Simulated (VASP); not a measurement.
The input files of a VASP run:

**KPOINTS**
```
Regular mesh
0
G
8 8 8
```

### INCAR
```
ALGO = Normal
EDIFF = 1E-7
ENCUT = 520
ISIF = 2
ISMEAR = 0
LASPH = .TRUE.
LCHARG = .FALSE.
LMAXMIX = 4
LMIXTAU = .TRUE.
LREAL = .FALSE.
LWAVE = .FALSE.
METAGGA = R2SCAN
NELM = 100
PREC = Accurate
SIGMA = 0.05
SYSTEM = LiBr
```

### POSCAR
```
LiBr
1
    0.0000000000     2.7562730927     2.7562730927
    2.7562730927     0.0000000000     2.7562730927
    2.7562730927     2.7562730927     0.0000000000
Li Br
1 1
Direct
  0.0000000000   0.0000000000   0.0000000000
  0.5000000000   0.5000000000   0.5000000000
```

POTCAR, in this order: Li_sv Br (PBE.64 set). Program: vasp_std.

Question: Write an equivalent input for the unnamed code.

Answer: One equivalent input (not run):
Unnamed-code input:
```yaml
crystal:
  lattice:
    - [0.0000000, 2.7562731, 2.7562731]
    - [2.7562731, 0.0000000, 2.7562731]
    - [2.7562731, 2.7562731, 0.0000000]
  atoms:
    - { symbol: Li, position: [0.0000000, 0.0000000, 0.0000000] }
    - { symbol: Br, position: [0.5000000, 0.5000000, 0.5000000] }
kpoints:
  mp_grid: { grid: [8, 8, 8] }
hamiltonian:
  xc: r2scan
  pseudopotentials: { kind: paw }
scf:
  occupations: { method: gaussian, width: 0.05 }
  max_iter: 100
output: { forces: true, stress: true, eigenvalues: true }
```
Limits of the translation: each code has its own PAW files, so the cut-off isn't converted (ENCUT is set for VASP's; basis.ecutwfc is left out, and the unnamed code then takes the one that its files recommend); the unnamed code stops its SCF on the density residual and VASP on the energy change (EDIFF).

The compound is LiBr in the rock salt structure. This cell is one point of a volume scan, at 1.03 of the reference volume.
